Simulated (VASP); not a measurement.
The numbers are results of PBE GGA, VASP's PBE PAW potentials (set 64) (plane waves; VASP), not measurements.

VASP ran on this input.

**KPOINTS**
```
Automatic mesh
0
Gamma
4 3 4
0 0 0
```

INCAR:
```
SYSTEM = LaScO3
PREC = Accurate
ENCUT = 280
EDIFF = 1E-6
NELM = 100
ALGO = Normal
LREAL = Auto
LASPH = .TRUE.
ISMEAR = 0
SIGMA = 0.01
GGA = PE
LMAXMIX = 6
LWAVE = .FALSE.
LCHARG = .FALSE.
ISIF = 2
```

POSCAR:
```
LaScO3
1
    5.6642450000     0.0000000000     0.0000000000
    0.0000000000     7.9078060000     0.0000000000
    0.0000000000     0.0000000000     5.5486190000
La Sc O
4 4 12
Direct
  0.9553800000   0.2500000000   0.0114600000
  0.0446200000   0.7500000000   0.9885400000
  0.5446200000   0.7500000000   0.5114600000
  0.4553800000   0.2500000000   0.4885400000
  0.5000000000   0.0000000000   0.0000000000
  0.0000000000   0.0000000000   0.5000000000
  0.0000000000   0.5000000000   0.5000000000
  0.5000000000   0.5000000000   0.0000000000
  0.5337700000   0.2500000000   0.8994800000
  0.4662300000   0.7500000000   0.1005200000
  0.9662300000   0.7500000000   0.3994800000
  0.0337700000   0.2500000000   0.6005200000
  0.2962800000   0.9464800000   0.7036200000
  0.7037200000   0.0535200000   0.2963800000
  0.2037200000   0.0535200000   0.2036200000
  0.7962800000   0.9464800000   0.7963800000
  0.7962800000   0.5535200000   0.7963800000
  0.2037200000   0.4464800000   0.2036200000
  0.7037200000   0.4464800000   0.2963800000
  0.2962800000   0.5535200000   0.7036200000
```

POTCAR, in this order: La Sc_sv O (PBE.64 set). Program: vasp_std.

At this cut-off the stress carries a Pulay error, which pulls relaxed volumes low.

Task: Predict the energy per atom (σ→0), pressure, band gap (on the k-mesh).

Result: 
| Quantity | Result |
|---|---|
| energy per atom (σ→0) | -8.765 eV/atom |
| band gap (on the k-mesh) | 4.14 eV |
| pressure | -33.39 GPa |

OSZICAR:
```
...
DAV:  12    -0.175305374341E+03   -0.13776E-02   -0.14621E-02  6816   0.757E-01    0.251E-01
DAV:  13    -0.175304900282E+03    0.47406E-03   -0.67693E-03  6264   0.490E-01    0.454E-02
DAV:  14    -0.175305053184E+03   -0.15290E-03   -0.16566E-03  6832   0.212E-01    0.381E-02
DAV:  15    -0.175305060299E+03   -0.71152E-05   -0.41780E-04  6296   0.136E-01    0.223E-02
DAV:  16    -0.175305063316E+03   -0.30165E-05   -0.15680E-04  6816   0.611E-02    0.114E-02
DAV:  17    -0.175305059792E+03    0.35235E-05   -0.37949E-05  6408   0.374E-02    0.371E-03
DAV:  18    -0.175305060585E+03   -0.79226E-06   -0.58758E-06  3792   0.162E-02
   1 F= -.17530506E+03 E0= -.17530506E+03  d E =-.842287E-51
```

The structure comes from a computed database's LaScO3 entry (Pnma), with the cell scaled to a smaller volume; how it stands against other phases isn't given here. The cell was not relaxed at this level. The large negative pressure is an artefact of the low cut-off (Pulay stress), not a sign that the cell is stretched. The run is one of a series of settings (ENCUT = 280 against the base run), some of them coarse on purpose.
